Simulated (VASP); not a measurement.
These are revPBE GGA, VASP's PBE PAW potentials (set 64) (plane waves; VASP 6.6.1) values and carry that method's errors.

Input for VASP

File KPOINTS:
```
k-points along high-symmetry lines
15
Line-mode
Reciprocal
  0.000000   0.000000   0.000000 ! GAMMA
  0.500000   0.000000   0.500000 ! X

  0.500000   0.000000   0.500000 ! X
  0.625000   0.250000   0.625000 ! U

  0.375000   0.375000   0.750000 ! K
  0.000000   0.000000   0.000000 ! GAMMA

  0.000000   0.000000   0.000000 ! GAMMA
  0.500000   0.500000   0.500000 ! L

  0.500000   0.500000   0.500000 ! L
  0.500000   0.250000   0.750000 ! W

  0.500000   0.250000   0.750000 ! W
  0.500000   0.000000   0.500000 ! X
```

### INCAR
```
SYSTEM = ZrN
PREC = Accurate; ENCUT = 520; LREAL = .FALSE.
LASPH = .TRUE.; ICHARG = 11
EDIFF = 1E-7; NELM = 100; ALGO = Normal
LMAXMIX = 4
ISMEAR = 0; SIGMA = 0.05
GGA = RE
LWAVE = .FALSE.; LCHARG = .FALSE.; LORBIT = 11
```

**POSCAR**
```
ZrN
1.0
  0.0000000000   2.3064612525   2.3064612525
  2.3064612525   0.0000000000   2.3064612525
  2.3064612525   2.3064612525   0.0000000000
Zr N
1 1
direct
  0.0000000000   0.0000000000   0.0000000000
  0.5000000000   0.5000000000   0.5000000000
```

POTCAR, in this order: Zr_sv N (PBE.64 set). Program: vasp_std. Read from the step before: CHGCAR.

The resulting files:

OUTCAR:
```
 ion  position               nearest neighbor table
   1  0.000  0.000  0.000-   2 2.31   2 2.31   2 2.31   2 2.31   2 2.31   2 2.31
   2  0.500  0.500  0.500-   1 2.31   1 2.31   1 2.31   1 2.31   1 2.31   1 2.31
  LATTYP: Found a face centered cubic cell.
 ALAT       =     4.6129225050
 Subroutine PRICEL returns:
 Original cell was already a primitive cell.
 Subroutine GETGRP returns: Found 48 space group operations
The static configuration has the point symmetry O_h .
The dynamic configuration has the point symmetry O_h .
 Subroutine INISYM returns: Found 48 space group operations
   k-points           NKPTS =     90   k-points in BZ     NKDIM =     90   number of bands    NBANDS=     12
   number of dos      NEDOS =    301   number of ions     NIONS =      2
   total plane-waves  NPLWV =  13824
   dimension x,y,z NGX =    24 NGY =   24 NGZ =   24
   dimension x,y,z NGXF=    48 NGYF=   48 NGZF=   48
   ions per type =               1   1
   PREC   = accura    normal or accurate (medium, high low for compatibility)
   ISTART =      0    job   : 0-new  1-cont  2-samecut
   ICHARG =     11    charge: 1-file 2-atom 10-const
   ISPIN  =      1    spin polarized calculation?
   LNONCOLLINEAR =      F non collinear calculations
   LSORBIT =      F    spin-orbit coupling
   INIWAV =      1    electr: 0-lowe 1-rand  2-diag
   ENCUT  =  520.0 eV  38.22 Ry    6.18 a.u.   6.06  6.06  6.06*2*pi/ulx,y,z
...
```

**OSZICAR**
```
       N       E                     dE             d eps       ncg     rms          rms(c)
DAV:   1     0.130361879956E+03    0.13036E+03   -0.96877E+03  2160   0.141E+03
DAV:   2    -0.109113706856E+02   -0.14127E+03   -0.13447E+03  2576   0.369E+02
DAV:   3    -0.173201704291E+02   -0.64088E+01   -0.62683E+01  3236   0.717E+01
DAV:   4    -0.175263040473E+02   -0.20613E+00   -0.20596E+00  2764   0.116E+01
DAV:   5    -0.175313365918E+02   -0.50325E-02   -0.50121E-02  3120   0.153E+00
DAV:   6    -0.175314575720E+02   -0.12098E-03   -0.12098E-03  2808   0.171E-01
DAV:   7    -0.175314582797E+02   -0.70762E-06   -0.70660E-06  3020   0.164E-02
DAV:   8    -0.175314582865E+02   -0.68781E-08   -0.83426E-08  1912   0.170E-03
   1 F= -.17531458E+02 E0= -.17529562E+02  d E =-.379201E-02
```

File OUTCAR:
```
 val. band max:       11.3872514068   @ k =   0.5000   0.1786   0.6786

 cond. band min:      11.4241763062   @ k =   0.0000   0.0000   0.0000



 k-point     1 :       0.0000    0.0000    0.0000
  band No.  band energies     occupation
      1     -37.8622      2.00000
      2     -15.5003      2.00000
      3     -15.5003      2.00000
      4     -15.5003      2.00000
      5      -4.4394      2.00000
      6       9.1746      2.00000
      7       9.1746      2.00000
      8       9.1746      2.00000
      9      11.4242      0.83269
     10      11.4242      0.83269
     11      11.4242      0.83269
     12      13.3500      0.00000

 k-point     2 :       0.0357    0.0000    0.0357
  band No.  band energies     occupation
      1     -37.8600      2.00000
      2     -15.5150      2.00000
      3     -15.5045      2.00000
      4     -15.5045      2.00000
      5      -4.4062      2.00000
      6       8.9284      2.00000
      7       9.1188      2.00000
      8       9.1188      2.00000
      9      11.3645      1.86053
     10      11.5375      0.00063
     11      11.5375      0.00063
     12      13.3680      0.00000

 k-point     3 :       0.0714    0.0000    0.0714
  band No.  band energies     occupation
      1     -37.8537      2.00000
      2     -15.5575      2.00000
      3     -15.5170      2.00000
      4     -15.5170      2.00000
      5      -4.3114      2.00000
      6       8.3488      2.00000
      7       8.9829      2.00000
      8       8.9829      2.00000
      9      11.1950      2.00000
     10      11.8439      0.00000
     11      11.8439      0.00000
     12      13.4215      0.00000

 k-point     4 :       0.1071    0.0000    0.1071
  band No.  band energies     occupation
      1     -37.8436      2.00000
      2     -15.6240      2.00000
      3     -15.5372      2.00000
      4     -15.5372      2.00000
      5      -4.1682      2.00000
      6       7.6687      2.00000
      7       8.8219      2.00000
...
```

The density is held fixed in this step, so its total energy and stress have no physical meaning.

The compound is ZrN in the rock salt structure. It was relaxed first. The electron count is odd and the run is not spin-polarised, which forces a metal.
